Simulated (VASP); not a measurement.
Output of a VASP run:

### OSZICAR
```
       N       E                     dE             d eps       ncg     rms          rms(c)
DAV:   1     0.763821043735E+02    0.76382E+02   -0.66336E+03   810   0.801E+02
DAV:   2    -0.219026722814E+01   -0.78572E+02   -0.75345E+02   914   0.233E+02
DAV:   3    -0.496859067126E+01   -0.27783E+01   -0.27701E+01   864   0.442E+01
DAV:   4    -0.498917195360E+01   -0.20581E-01   -0.20578E-01   899   0.387E+00
DAV:   5    -0.498946106890E+01   -0.28912E-03   -0.28911E-03   869   0.443E-01    0.102E+01
DAV:   6    -0.454957280444E+01    0.43989E+00   -0.91963E-01  1111   0.146E+01    0.781E+00
DAV:   7    -0.454138261145E+01    0.81902E-02   -0.17740E-01   764   0.342E+00    0.360E+00
DAV:   8    -0.453920575070E+01    0.21769E-02   -0.20088E-02   829   0.205E+00    0.293E-01
DAV:   9    -0.453885115587E+01    0.35459E-03   -0.30312E-03   849   0.925E-01    0.106E-01
DAV:  10    -0.453887029149E+01   -0.19136E-04   -0.26973E-04   824   0.213E-01    0.706E-02
DAV:  11    -0.453887535865E+01   -0.50672E-05   -0.23234E-05   849   0.393E-02    0.735E-02
DAV:  12    -0.453887577283E+01   -0.41419E-06   -0.39531E-06   799   0.145E-02
   1 F= -.45388758E+01 E0= -.45379334E+01  d E =-.188474E-02
```

File OUTCAR:
```
------------------------ aborting loop because EDIFF is reached ----------------------------------------
  FORCE on cell =-STRESS in cart. coord.  units (eV):
  Direction    XX          YY          ZZ          XY          YZ          ZX
  --------------------------------------------------------------------------------------
  Total        0.4931259      0.4931259      0.4931259      0.0000000      0.0000000      0.0000000
  in kB       15.1429703     15.1429703     15.1429703      0.0000000      0.0000000      0.0000000
  external PRESSURE =      15.1429703 kB  Pullay stress =       0.0000000 kB
  volume of cell :       52.17
      direct lattice vectors                 reciprocal lattice vectors
     0.000000000  2.965804000  2.965804000    -0.168588349  0.168588349  0.168588349
     2.965804000  0.000000000  2.965804000     0.168588349 -0.168588349  0.168588349
     2.965804000  2.965804000  0.000000000     0.168588349  0.168588349 -0.168588349
  FREE ENERGIE OF THE ION-ELECTRON SYSTEM (eV)
  ---------------------------------------------------
  free  energy   TOTEN  =        -4.5388757728 eV

  energy  without entropy=       -4.5369910284  energy(sigma->0) =       -4.53793340
```
(Selected blocks of OUTCAR.)

POSCAR:
```
HgS
1
    0.0000000000     2.9658040000     2.9658040000
    2.9658040000     0.0000000000     2.9658040000
    2.9658040000     2.9658040000     0.0000000000
Hg S
1 1
Direct
  0.0000000000   0.0000000000   0.0000000000
  0.2500000000   0.2500000000   0.2500000000
```

Question: Reconstruct the remaining input files.

Answer: This is not unique; one that fits is the input of the run itself, PBE GGA, plane waves, VASP's PBE PAW potentials (set 64).

**KPOINTS**
```
Automatic mesh
0
Gamma
8 8 8
0 0 0
```

### INCAR
```
SYSTEM = HgS
PREC = Accurate
ENCUT = 300
EDIFF = 1E-6
NELM = 100
ALGO = Normal
LREAL = .FALSE.
LASPH = .TRUE.
ISMEAR = -1
SIGMA = 0.1
GGA = PE
LMAXMIX = 6
LWAVE = .FALSE.
LCHARG = .FALSE.
ISIF = 2
```

POTCAR, in this order: Hg S (PBE.64 set). Program: vasp_std.

The structure comes from a computed database's HgS entry; how it stands against other phases isn't given here. The cell was not relaxed at this level.
